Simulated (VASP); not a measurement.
Computed with PBEsol GGA, VASP's PBE PAW potentials (set 64) (plane waves; VASP).

VASP input:

KPOINTS:
```
kpoints
0
Gamma
 6 6 6
```

INCAR:
```
LREAL = .False.   # projection in real space or not
ISMEAR = -5
LORBIT = 11
NEDOS = 601   # DOS grid
NELM = 100   # most electronic steps
GGA = PS
LWAVE = .False.
ISIF = 2   # forces and stress, cell fixed
SYSTEM = RbMgF3
ALGO = Normal   # blocked Davidson
ENCUT = 520   # plane-wave cut-off (eV)
LCHARG = .True.
EDIFF = 1E-7   # SCF stop (eV)
LMAXMIX = 4   # l cut-off of mixed one-centre charges
PREC = Accurate
LASPH = .True.   # aspherical one-centre terms
LEFG = .True.
```

File POSCAR:
```
RbMgF3
1
    4.0569300000     0.0000000000     0.0000000000
    0.0000000000     4.0569300000     0.0000000000
    0.0000000000     0.0000000000     4.0569300000
Rb Mg F
1 1 3
Direct
  0.0000000000   0.0000000000   0.0000000000
  0.5000000000   0.5000000000   0.5000000000
  0.0000000000   0.5000000000   0.5000000000
  0.5000000000   0.0000000000   0.5000000000
  0.5000000000   0.5000000000   0.0000000000
```

POTCAR, in this order: Rb_sv Mg F (PBE.64 set). Program: vasp_std.

### Question
What does the run give for the energy per atom (σ→0), band gap (on the k-mesh)?

### Answer

- energy per atom (σ→0) = -5.001 eV/atom
- band gap (on the k-mesh) = 7.14 eV

File OSZICAR:
```
...
DAV:   8    -0.250066755821E+02    0.10509E-01   -0.65186E-02   896   0.269E+00    0.508E-01
DAV:   9    -0.250055563784E+02    0.11192E-02   -0.14983E-02   936   0.937E-01    0.120E-01
DAV:  10    -0.250058593989E+02   -0.30302E-03   -0.90200E-04  1068   0.225E-01    0.343E-02
DAV:  11    -0.250058593637E+02    0.35193E-07   -0.14295E-05   988   0.252E-02    0.221E-02
DAV:  12    -0.250058605118E+02   -0.11480E-05   -0.60266E-06   912   0.197E-02    0.320E-03
DAV:  13    -0.250058606740E+02   -0.16224E-06   -0.81953E-07   976   0.657E-03    0.558E-04
DAV:  14    -0.250058607312E+02   -0.57164E-07   -0.35356E-08   600   0.135E-03
   1 F= -.25005861E+02 E0= -.25005861E+02  d E =0.000000E+00
```

The structure comes from a computed database's RbMgF3 entry (Pm-3m); how it stands against other phases isn't given here. The cell was not relaxed at this level.
